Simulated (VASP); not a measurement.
# V on the Fe site in Fe, part 4 of 4

Aim: the formation energy and local structure of V on the Fe site in Fe.

VASP 6.6.1, plane waves and PAW; the level of theory is named at each step.

Still holding for the runs below: The magnetic state follows from one typed start and may not be the lowest.

So far. Step 5 (Reference V): The run ended after 3 ionic steps, 0.048 eV below its first step, once forces and stress met EDIFFG = -0.02. Step 5 (Reference V): Energy at zero smearing: -9.60024 eV.

## Step 6: The defect cell

This step: PBEsol, spin-polarised from a ferromagnetic start; plane waves and PAW (V, Fe) (VASP 6.6.1).

System of this step: VFe53. The cell holds 54 atoms: 1 V and 53 Fe. Cell: a = 8.347 Å, b = 8.347 Å, c = 8.347 Å, α = 90.0°, β = 90.0°, γ = 90.0°. It derives from Fe. Nearest the centre at fractional (0.000, 0.000, 0.000): V1 at 0.00 Å, Fe6 at 2.41 Å, Fe12 at 2.41 Å, Fe29 at 2.41 Å, Fe52 at 2.41 Å, Fe42 at 2.41 Å, Fe38 at 2.41 Å, Fe34 at 2.41 Å.

The host is treated as a metal, since its gap is under 0.3 eV or closed. The run keeps 48 symmetry operations, which cuts the number of k-points but bars distortions that break them. The atoms relax at the host's fixed cell.

Input file INCAR:

```
SYSTEM = VFe53
PREC = Normal
ENCUT = 300
EDIFF = 1E-05
NELM = 120
ISMEAR = 1
SIGMA = 0.2
LREAL = Auto
ALGO = Fast
GGA = PS
ISPIN = 2
MAGMOM = 2 3 3 3 3 3 3 3 3 3 3 3 3 3 3 3 3 3 3 3 3 3 3 3 3 3 3 3 3 3 3 3 3 3 3 3 3 3 3 3 3 3 3 3 3 3 3 3 3 3 3 3 3 3
NBANDS = 356
LASPH = .TRUE.
LMAXMIX = 4
LORBIT = 11
LWAVE = .FALSE.
LCHARG = .TRUE.
KPAR = 4
NCORE = 2
IBRION = 2
NSW = 50
ISIF = 2
EDIFFG = -0.03
POTIM = 0.4
MAXMIX = 40
ISYM = 2
```

Input file POSCAR:

```
VFe53
1.0
    8.3471355888      0.0000000000      0.0000000000
    0.0000000000      8.3471355888      0.0000000000
    0.0000000000      0.0000000000      8.3471355888
V Fe
1 53
Direct
    0.0000000000      0.0000000000      0.0000000000
    0.3333333300      0.0000000000      0.0000000000
    0.6666666700      0.0000000000      0.0000000000
    0.0000000000      0.3333333300      0.0000000000
    0.0000000000      0.0000000000      0.3333333300
    0.1666666700      0.1666666700      0.1666666700
    0.3333333300      0.3333333300      0.0000000000
    0.3333333300      0.0000000000      0.3333333300
    0.5000000000      0.1666666700      0.1666666700
    0.6666666700      0.3333333300      0.0000000000
    0.6666666700      0.0000000000      0.3333333300
    0.8333333300      0.1666666700      0.1666666700
    0.0000000000      0.6666666700      0.0000000000
    0.0000000000      0.3333333300      0.3333333300
    0.1666666700      0.5000000000      0.1666666700
    0.3333333300      0.6666666700      0.0000000000
    0.0000000000      0.0000000000      0.6666666700
    0.1666666700      0.1666666700      0.5000000000
    0.3333333300      0.3333333300      0.3333333300
    0.5000000000      0.5000000000      0.1666666700
    0.6666666700      0.6666666700      0.0000000000
    0.3333333300      0.0000000000      0.6666666700
    0.5000000000      0.1666666700      0.5000000000
    0.6666666700      0.3333333300      0.3333333300
    0.8333333300      0.5000000000      0.1666666700
    0.6666666700      0.0000000000      0.6666666700
    0.8333333300      0.1666666700      0.5000000000
    0.0000000000      0.6666666700      0.3333333300
    0.1666666700      0.8333333300      0.1666666700
    0.0000000000      0.3333333300      0.6666666700
    0.1666666700      0.5000000000      0.5000000000
    0.3333333300      0.6666666700      0.3333333300
    0.5000000000      0.8333333300      0.1666666700
    0.1666666700      0.1666666700      0.8333333300
    0.3333333300      0.3333333300      0.6666666700
    0.5000000000      0.5000000000      0.5000000000
    0.6666666700      0.6666666700      0.3333333300
    0.8333333300      0.8333333300      0.1666666700
    0.5000000000      0.1666666700      0.8333333300
    0.6666666700      0.3333333300      0.6666666700
    0.8333333300      0.5000000000      0.5000000000
    0.8333333300      0.1666666700      0.8333333300
    0.0000000000      0.6666666700      0.6666666700
    0.1666666700      0.8333333300      0.5000000000
    0.1666666700      0.5000000000      0.8333333300
    0.3333333300      0.6666666700      0.6666666700
    0.5000000000      0.8333333300      0.5000000000
    0.5000000000      0.5000000000      0.8333333300
    0.6666666700      0.6666666700      0.6666666700
    0.8333333300      0.8333333300      0.5000000000
    0.8333333300      0.5000000000      0.8333333300
    0.1666666700      0.8333333300      0.8333333300
    0.5000000000      0.8333333300      0.8333333300
    0.8333333300      0.8333333300      0.8333333300
```

Input file KPOINTS:

```
Automatic mesh
0
Monkhorst-Pack
4 4 4
0 0 0
```

PAW data sets: V and Fe (PBE family, release 64).

Run with:

```console
> mpirun -np 8 vasp_std
```

What it wrote:

```text
[banner, memory and clock lines left out]
running    8 mpi-ranks, on    1 nodes
 distrk:  each k-point on    2 cores,    4 groups
 distr:  one band on    2 cores,    1 groups

 POSCAR found type information on POSCAR V Fe
 POSCAR found :  2 types and      54 ions
 [... a notice as in an earlier step ...]

 LDA part: xc-table for (Slater+PW92), standard interpolation
 POSCAR, INCAR and KPOINTS ok, starting setup
 FFT: planning ... GRIDC
 FFT: planning ... GRID_SOFT
 FFT: planning ... GRID
 WAVECAR not read
 entering main loop
       N       E                     dE             d eps       ncg     rms          rms(c)
DAV:   1     0.306583809575E+04    0.30658E+04   -0.11386E+05  5760   0.105E+03
DAV:   2    -0.171786253334E+03   -0.32376E+04   -0.29543E+04  5696   0.292E+02
DAV:   3    -0.523179142108E+03   -0.35139E+03   -0.27596E+03  5696   0.124E+02
DAV:   4    -0.538346251505E+03   -0.15167E+02   -0.14837E+02  6192   0.327E+01
DAV:   5    -0.538506605337E+03   -0.16035E+00   -0.16007E+00  6160   0.354E+00    0.945E+01
RMM:   6    -0.486838362117E+03    0.51668E+02   -0.37810E+02  5696   0.586E+01    0.498E+01
RMM:   7    -0.573709735561E+03   -0.86871E+02   -0.97627E+01  5696   0.269E+01    0.125E+02
RMM:   8    -0.493106052240E+03    0.80604E+02   -0.35309E+01  5696   0.179E+01    0.498E+01
RMM:   9    -0.488959750069E+03    0.41463E+01   -0.16752E+01  5696   0.110E+01    0.390E+01
RMM:  10    -0.484280275504E+03    0.46795E+01   -0.60345E+00  5696   0.739E+00    0.188E+01
RMM:  11    -0.484095206233E+03    0.18507E+00   -0.21730E+00  5696   0.391E+00    0.141E+01
RMM:  12    -0.483612530078E+03    0.48268E+00   -0.97012E-01  5696   0.253E+00    0.895E+00
RMM:  13    -0.483928966354E+03   -0.31644E+00   -0.70621E-01  5696   0.215E+00    0.100E+01
RMM:  14    -0.483523060746E+03    0.40591E+00   -0.46250E-01  5696   0.185E+00    0.549E+00
RMM:  15    -0.483477384853E+03    0.45676E-01   -0.14606E-01  5696   0.985E-01    0.392E+00
RMM:  16    -0.483456269380E+03    0.21115E-01   -0.35983E-02  5696   0.538E-01    0.210E+00
RMM:  17    -0.483496957457E+03   -0.40688E-01   -0.43478E-02  5696   0.532E-01    0.303E+00
RMM:  18    -0.483461703683E+03    0.35254E-01   -0.26035E-02  5696   0.492E-01    0.994E-01
RMM:  19    -0.483462458812E+03   -0.75513E-03   -0.46987E-03  5696   0.165E-01    0.793E-01
RMM:  20    -0.483460135450E+03    0.23234E-02   -0.26054E-03  5696   0.144E-01    0.349E-01
RMM:  21    -0.483460101480E+03    0.33970E-04   -0.41867E-04  5704   0.523E-02    0.151E-01
RMM:  22    -0.483460120262E+03   -0.18782E-04   -0.12462E-04  5688   0.215E-02    0.786E-02
RMM:  23    -0.483460132174E+03   -0.11912E-04   -0.29789E-05  4576   0.143E-02    0.252E-02
RMM:  24    -0.483460135410E+03   -0.32360E-05   -0.67736E-06  3290   0.605E-03
   1 F= -.48346014E+03 E0= -.48347367E+03  d E =-.483460E+03  mag=   111.0470
 curvature:   0.00 expect dE= 0.000E+00 dE for cont linesearch  0.000E+00
 trial: gam= 0.00000 g(F)=  0.498E-02 g(S)=  0.000E+00 ort = 0.000E+00 (trialstep = 0.100E+01)
 search vector abs. value=  0.498E-02
 bond charge predicted
       N       E                     dE             d eps       ncg     rms          rms(c)
DAV:   1    -0.483460319919E+03   -0.18774E-03   -0.73690E-01  5928   0.124E+00    0.536E-01
RMM:   2    -0.483462881505E+03   -0.25616E-02   -0.93757E-03  5696   0.308E-01    0.327E-01
RMM:   3    -0.483463610304E+03   -0.72880E-03   -0.15032E-03  5706   0.756E-02    0.921E-02
RMM:   4    -0.483463574187E+03    0.36118E-04   -0.28974E-04  6158   0.366E-02    0.663E-02
RMM:   5    -0.483463554415E+03    0.19772E-04   -0.50628E-05  5135   0.145E-02    0.245E-02
RMM:   6    -0.483463552085E+03    0.23300E-05   -0.13095E-05  3537   0.847E-03
   2 F= -.48346355E+03 E0= -.48347690E+03  d E =-.341667E-02  mag=   111.0386
 trial-energy change:   -0.003417  1 .order   -0.003428   -0.004980   -0.001875
 step:   1.6037(harm=  1.6037)  dis= 0.00551  next Energy=  -483.464129 (dE=-0.399E-02)
 bond charge predicted
       N       E                     dE             d eps       ncg     rms          rms(c)
DAV:   1    -0.483463014344E+03    0.54007E-03   -0.26883E-01  5836   0.747E-01    0.324E-01
RMM:   2    -0.483464110547E+03   -0.10962E-02   -0.29345E-03  5696   0.179E-01    0.223E-02
RMM:   3    -0.483464173572E+03   -0.63025E-04   -0.51683E-04  5696   0.420E-02    0.111E-02
RMM:   4    -0.483464182517E+03   -0.89447E-05   -0.85606E-05  5455   0.192E-02
   3 F= -.48346418E+03 E0= -.48347740E+03  d E =-.404711E-02  mag=   111.0313
 curvature:  -0.80 expect dE=-0.315E-03 dE for cont linesearch -0.796E-06
 trial: gam= 0.06484 g(F)=  0.393E-03 g(S)=  0.000E+00 ort = 0.703E-04 (trialstep = 0.112E+01)
 search vector abs. value=  0.423E-03
 reached required accuracy - stopping structural energy minimisation
```

Elapsed: 4.7 min, on 8 MPI ranks of AMD EPYC 7R43, shared host; peak memory 3.2 GiB.

From OUTCAR (step 6):

```text
   k-points           NKPTS =      4   k-points in BZ     NKDIM =      4   number of bands    NBANDS=    356

   NELECT =     429.0000    total number of electrons

 E-fermi :   6.3291

 spin component 1
 k-point     1 :       0.1250    0.1250    0.1250
  band No.  band energies     occupation
    ...
    265       6.0901      1.03531
    266       6.0901      1.03531
    267       6.1889      0.96027
    268       6.2831      0.68918
    269       6.2831      0.68918
    270       6.3631      0.35850
    271       6.4485      0.08130
    272       6.4485      0.08130
    273       6.5217     -0.02086
    274       6.5258     -0.02335
    ...

 k-point     2 :       0.3750    0.1250    0.1250
  band No.  band energies     occupation
    ...
    263       6.2374      0.84652
    264       6.2437      0.82752
    265       6.2696      0.73972
    266       6.2982      0.62902
    267       6.3281      0.50420
    268       6.3429      0.44201
    269       6.3510      0.40784
    270       6.3879      0.26294
    271       6.3892      0.25805
    272       6.4154      0.16976
    ...

  Total        6.1168376      6.1168376      6.1168376      0.0000000     -0.0000000      0.0000000
  in kB       16.8509786     16.8509786     16.8509786      0.0000000     -0.0000000      0.0000000
  external PRESSURE =      16.8509786 kB  Pullay stress =       0.0000000 kB

 POSITION                                       TOTAL-FORCE (eV/Angst)
 -----------------------------------------------------------------------------------
      0.00000      0.00000      0.00000        -0.000000     -0.000000      0.000000
      2.78789      0.00000      0.00000        -0.010495     -0.000000      0.000000
      5.55925      0.00000      0.00000         0.010495     -0.000000      0.000000
      0.00000      2.78789      0.00000        -0.000000     -0.010495      0.000000
      0.00000      0.00000      2.78789        -0.000000     -0.000000     -0.010495
      1.39355      1.39355      1.39355         0.005963      0.005963      0.005963
      2.78200      2.78200      0.00000        -0.000183     -0.000183      0.000000
      2.78200      0.00000      2.78200        -0.000183     -0.000000     -0.000183
      4.17357      1.38987      1.38987        -0.000000      0.015613      0.015613
      5.56513      2.78200      0.00000         0.000183     -0.000183      0.000000
      5.56513      0.00000      2.78200         0.000183     -0.000000     -0.000183
      6.95359      1.39355      1.39355        -0.005963      0.005963      0.005963
      0.00000      5.55925      0.00000        -0.000000      0.010495      0.000000
      0.00000      2.78200      2.78200        -0.000000     -0.000183     -0.000183
      1.38987      4.17357      1.38987         0.015613     -0.000000      0.015613
      2.78200      5.56513      0.00000        -0.000183      0.000183      0.000000
      0.00000      0.00000      5.55925        -0.000000     -0.000000      0.010495
      1.38987      1.38987      4.17357         0.015613      0.015613      0.000000
      2.78459      2.78459      2.78459         0.010355      0.010355      0.010355
      4.17357      4.17357      1.38955        -0.000000     -0.000000     -0.006466
      5.56513      5.56513      0.00000         0.000183      0.000183      0.000000
      2.78200      0.00000      5.56513        -0.000183     -0.000000      0.000183
      4.17357      1.38955      4.17357        -0.000000     -0.006466      0.000000
      5.56254      2.78459      2.78459        -0.010355      0.010355      0.010355
[...]
-----------------------------------------------------------------------------------
    total drift:                                0.000000     -0.000000      0.000000

  FREE ENERGIE OF THE ION-ELECTRON SYSTEM (eV)
  ---------------------------------------------------
  free  energy   TOTEN  =      -483.4641825166 eV

  energy  without entropy=     -483.5038201608  energy(sigma->0) =     -483.47739506

 magnetization (x)
# of ion       s       p       d       tot
------------------------------------------
    1       -0.041  -0.101  -0.964  -1.106
    2       -0.009  -0.046   2.141   2.086
    3       -0.009  -0.046   2.141   2.086
    4       -0.009  -0.046   2.141   2.086
    5       -0.009  -0.046   2.141   2.086
    6       -0.010  -0.049   2.086   2.026
    7       -0.011  -0.048   2.159   2.100
    8       -0.011  -0.048   2.159   2.100
    9       -0.012  -0.048   2.152   2.091
   10       -0.011  -0.048   2.159   2.100
   11       -0.011  -0.048   2.159   2.100
   12       -0.010  -0.049   2.086   2.026
   13       -0.009  -0.046   2.141   2.086
   14       -0.011  -0.048   2.159   2.100
   15       -0.012  -0.048   2.152   2.091
   16       -0.011  -0.048   2.159   2.100
   17       -0.009  -0.046   2.141   2.086
   18       -0.012  -0.048   2.152   2.091
   19       -0.012  -0.050   2.228   2.167
   20       -0.013  -0.049   2.162   2.101
   21       -0.011  -0.048   2.159   2.100
   22       -0.011  -0.048   2.159   2.100
   23       -0.013  -0.049   2.162   2.101
[...]
--------------------------------------------------
tot         -0.646  -2.667 113.256 109.942

[... 7 parts as in an earlier step ...]

[... 11 further parts left out ...]
```

The steps of the relaxation:

```
step  energy less that of the first step (eV)  largest force (eV/Å)
   1                                   0.0000                0.0890
   2                                  -0.0034                0.0331
   3                                  -0.0040                0.0221
```

Numbers from this step:

```yaml
electronic_cycles: 34
electrons: 429
free_energy_toten: -483.4642 eV
energy_at_zero_smearing: -483.4774 eV
fermi_energy: 6.329 eV
moment_of_the_cell_from_the_last_line_of_the_log: 111.0 μB
```

Spin moment in the PAW sphere by element, in μB:

| element | atoms | mean | spread (r.m.s.) | least | largest |
| --- | --- | --- | --- | --- | --- |
| V | 1 | -1.11 | 0.00 | -1.11 | -1.11 |
| Fe | 53 | 2.10 | 0.04 | 2.03 | 2.17 |

The atoms nearest the centre:

```
atom  distance (Å)  spin moment in the PAW sphere (μB)
  V1          0.00                               -1.11
 Fe6          2.41                                2.03
Fe12          2.41                                2.03
Fe29          2.41                                2.03
Fe52          2.41                                2.03
Fe42          2.41                                2.03
Fe38          2.41                                2.03
Fe34          2.41                                2.03
Fe54          2.41                                2.03
Fe17          2.79                                2.09
Fe13          2.79                                2.09
 Fe2          2.79                                2.09
 Fe4          2.79                                2.09
 Fe5          2.79                                2.09
```

Spin density in the ac plane at fractional y = 0.000, through the centre, with atoms of V and Fe within 0.45 Å of it.

Ten even steps from '0' (-0.7 e/Å³) to '9' (3.1 e/Å³), each cell a mean:
```
00111247731112585211110
11111123321111232111111
11111111111111111111111
11111111111111111111111
11111111111111111111111
32111123321111232111112
74211237631112475211125
96211259842112697311138
63211136531112464211125
22111122211111222111112
11111111111111111111111
11111111111111111111111
21111112211111121111111
42111124421111343211123
85211248742112586311137
95211248842112697311137
53111124421112353211124
21111112211111122111112
11111111111111111111111
11111111111111111111111
11111112211111222111111
01111135521112364211110
00111259842112697311110
```
Columns run along a (8.3 Å), rows up along c (8.3 Å). Atoms in or near the plane, at fractional coordinates: V at (0.00, 0.00), Fe at (0.33, 0.00), Fe at (0.67, 0.00), Fe at (0.00, 0.33), Fe at (0.33, 0.33), Fe at (0.67, 0.33), Fe at (0.00, 0.67), Fe at (0.33, 0.67), Fe at (0.67, 0.67).

Valence density in the ac plane at fractional y = 0.000, through the centre, with atoms of V and Fe within 0.45 Å of it. It is the smooth field of the valence electrons, not physical close to the nuclei.

Ten even steps from '_' (0.3 e/Å³) to '@' (7.4 e/Å³), each cell a mean:
```
....________::****::________==##++..________..
______________....__________......____________
______________________________________________
______________________________________________
______________________________________________
..____________....____________..____________..
**--________::****::________--**==________..++
@@==________--@@%%::______..++@@**..______..##
++::________..++==..________::++--________..==
..____________________________..______________
______________________________________________
______________________________________________
______________________________________________
--..________..::::__________..::::__________::
%%==________--####::________==%%**..______..**
@@==________--%%##::________++@@**..______..**
--..________..----..________..--::__________::
______________________________________________
______________________________________________
______________________________________________
______________________________________________
..__________..====..________::==--__________..
::..________--@@%%--______..++@@**..________..
```
Columns run along a (8.3 Å), rows up along c (8.3 Å). Atoms in or near the plane, at fractional coordinates: V at (0.00, 0.00), Fe at (0.33, 0.00), Fe at (0.67, 0.00), Fe at (0.00, 0.33), Fe at (0.33, 0.33), Fe at (0.67, 0.33), Fe at (0.00, 0.67), Fe at (0.33, 0.67), Fe at (0.67, 0.67).

The run ended after 3 ionic steps, 0.004 eV below its first step, once the forces on the free atoms met EDIFFG = -0.03.

The 8 first neighbours (Fe) lie 2.41 Å from the site in the perfect crystal and 2.41 Å on average from the atom on it after the relaxation (+0.2 %).

## Step 7: Putting the energies together

This step: point defect, PBEsol; plane waves and PAW (VASP 6.6.1).

This step runs nothing: it gathers the runs above.

This step gave:

```
formation energy of the neutral defect : -0.6729 eV
```

Formation energy:

```csv
formation energy (eV),largest move (Å)
-0.6729,0.005511
```

E_f is E(defect cell) less E(perfect cell), corrected for the atoms exchanged with their references.

References, in eV an atom: V -9.600 (crystal Im-3m) and Fe -8.928 (the host). They were run at the supercell's cutoff and functional, without U, and count both elements from their own phases.

## Step 8: Results

```json
{"formation energy at charge 0": "-0.673 eV"}
```

What this shows: V on the Fe site costs -0.67 eV, with every exchanged atom at the energy of its element. The 8 first neighbours (Fe) lie 2.41 Å from the site in the perfect crystal and 2.41 Å on average from the atom on it after the relaxation (+0.2 %). The neutral formation energy is negative against the pure elements. These references then lie outside the range where the host is stable, or the host takes the defect up of itself. With metallic smearing the value can move by tenths of an eV with the k mesh. The supercell of 54 atoms is small, so interactions between images remain.

[Lines on the potential files, build, host, timing and source positions are cut from VASP's logs without a mark.]

[Logs are printed without paths, hosts, clocks, repeated set-up lines and the standing remarks that a program may print on its own settings, such as how far it seeks lower states.]

[Hosts, paths, dates, database ids (printed as entryN), source tags and the programs' standing remarks are cut or masked in the printed files.]

[In band tables of VASP the shares of atoms and orbitals are scaled to a sum of 1 inside the atoms' spheres.]

[Runs that stopped without an error message from VASP are left out.]
